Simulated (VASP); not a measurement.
Data:

```yaml
crystal:
  lattice:
    - [12.85780, 0.00000, 0.00000]
    - [-6.42890, 11.13518, 0.00000]
    - [0.00000, 0.00000, 14.14302]
  atoms:
    - { symbol: Cu, position: [0.22222, 0.11111, 0.43634] }
    - { symbol: Cu, position: [0.11111, 0.22222, 0.18634] }
    - { symbol: Cu, position: [0.22222, 0.11111, 0.93634] }
    - { symbol: Cu, position: [0.11111, 0.22222, 0.68634] }
    - { symbol: Cu, position: [0.22222, 0.44444, 0.43634] }
    - { symbol: Cu, position: [0.11111, 0.55556, 0.18634] }
    - { symbol: Cu, position: [0.22222, 0.44444, 0.93634] }
    - { symbol: Cu, position: [0.11111, 0.55556, 0.68634] }
    - { symbol: Cu, position: [0.22222, 0.77778, 0.43634] }
    - { symbol: Cu, position: [0.11111, 0.88889, 0.18634] }
    - { symbol: Cu, position: [0.22222, 0.77778, 0.93634] }
    - { symbol: Cu, position: [0.11111, 0.88889, 0.68634] }
    - { symbol: Cu, position: [0.55556, 0.11111, 0.43634] }
    - { symbol: Cu, position: [0.44444, 0.22222, 0.18634] }
    - { symbol: Cu, position: [0.55556, 0.11111, 0.93634] }
    - { symbol: Cu, position: [0.44444, 0.22222, 0.68634] }
    - { symbol: Cu, position: [0.55556, 0.44444, 0.43634] }
    - { symbol: Cu, position: [0.44444, 0.55556, 0.18634] }
    - { symbol: Cu, position: [0.55556, 0.44444, 0.93634] }
    - { symbol: Cu, position: [0.44444, 0.55556, 0.68634] }
    - { symbol: Cu, position: [0.55556, 0.77778, 0.43634] }
    - { symbol: Cu, position: [0.44444, 0.88889, 0.18634] }
    - { symbol: Cu, position: [0.55556, 0.77778, 0.93634] }
    - { symbol: Cu, position: [0.44444, 0.88889, 0.68634] }
    - { symbol: Cu, position: [0.88889, 0.11111, 0.43634] }
    - { symbol: Cu, position: [0.77778, 0.22222, 0.18634] }
    - { symbol: Cu, position: [0.88889, 0.11111, 0.93634] }
    - { symbol: Cu, position: [0.77778, 0.22222, 0.68634] }
    - { symbol: Cu, position: [0.88889, 0.44444, 0.43634] }
    - { symbol: Cu, position: [0.77778, 0.55556, 0.18634] }
    - { symbol: Cu, position: [0.88889, 0.44444, 0.93634] }
    - { symbol: Cu, position: [0.77778, 0.55556, 0.68634] }
    - { symbol: Cu, position: [0.88889, 0.77778, 0.43634] }
    - { symbol: Cu, position: [0.77778, 0.88889, 0.18634] }
    - { symbol: Cu, position: [0.88889, 0.77778, 0.93634] }
    - { symbol: Cu, position: [0.77778, 0.88889, 0.68634] }
    - { symbol: I, position: [0.22222, 0.11111, 0.25116] }
    - { symbol: I, position: [0.11111, 0.22222, 0.00116] }
    - { symbol: I, position: [0.22222, 0.11111, 0.75116] }
    - { symbol: I, position: [0.11111, 0.22222, 0.50116] }
    - { symbol: I, position: [0.22222, 0.44444, 0.25116] }
    - { symbol: I, position: [0.11111, 0.55556, 0.00116] }
    - { symbol: I, position: [0.22222, 0.44444, 0.75116] }
    - { symbol: I, position: [0.11111, 0.55556, 0.50116] }
    - { symbol: I, position: [0.22222, 0.77778, 0.25116] }
    - { symbol: I, position: [0.11111, 0.88889, 0.00116] }
    - { symbol: I, position: [0.22222, 0.77778, 0.75116] }
    - { symbol: I, position: [0.11111, 0.88889, 0.50116] }
    - { symbol: I, position: [0.55556, 0.11111, 0.25116] }
    - { symbol: I, position: [0.44444, 0.22222, 0.00116] }
    - { symbol: I, position: [0.55556, 0.11111, 0.75116] }
    - { symbol: I, position: [0.44444, 0.22222, 0.50116] }
    - { symbol: I, position: [0.55556, 0.44444, 0.25116] }
    - { symbol: I, position: [0.44444, 0.55556, 0.00116] }
    - { symbol: I, position: [0.55556, 0.44444, 0.75116] }
    - { symbol: I, position: [0.44444, 0.55556, 0.50116] }
    - { symbol: I, position: [0.55556, 0.77778, 0.25116] }
    - { symbol: I, position: [0.44444, 0.88889, 0.00116] }
    - { symbol: I, position: [0.55556, 0.77778, 0.75116] }
    - { symbol: I, position: [0.44444, 0.88889, 0.50116] }
    - { symbol: I, position: [0.88889, 0.11111, 0.25116] }
    - { symbol: I, position: [0.77778, 0.22222, 0.00116] }
    - { symbol: I, position: [0.88889, 0.11111, 0.75116] }
    - { symbol: I, position: [0.77778, 0.22222, 0.50116] }
    - { symbol: I, position: [0.88889, 0.44444, 0.25116] }
    - { symbol: I, position: [0.77778, 0.55556, 0.00116] }
    - { symbol: I, position: [0.88889, 0.44444, 0.75116] }
    - { symbol: I, position: [0.77778, 0.55556, 0.50116] }
    - { symbol: I, position: [0.88889, 0.77778, 0.25116] }
    - { symbol: I, position: [0.77778, 0.88889, 0.00116] }
    - { symbol: I, position: [0.88889, 0.77778, 0.75116] }
    - { symbol: I, position: [0.77778, 0.88889, 0.50116] }
```

These are PBE GGA, VASP's PBE PAW potentials (set 64) (plane waves; VASP) values and carry that method's errors. Settings: PREC = Normal, LREAL = Auto, EDIFF = 1E-5, 400 eV cut-off, 1×1×1 Γ-centred mesh, Gaussian smearing of 0.050 eV, potentials Cu I.

The supercell is sampled at Γ alone, which is coarse: total energies, pressure and levels can be off, energies of defects by several tenths of an eV.

Predict the energy per atom (σ→0).

```json
{
  "energy per atom (σ→0)": "-2.740 eV/atom"
}
```

The cell is a supercell, built from a database entry that may be metastable or hypothetical.
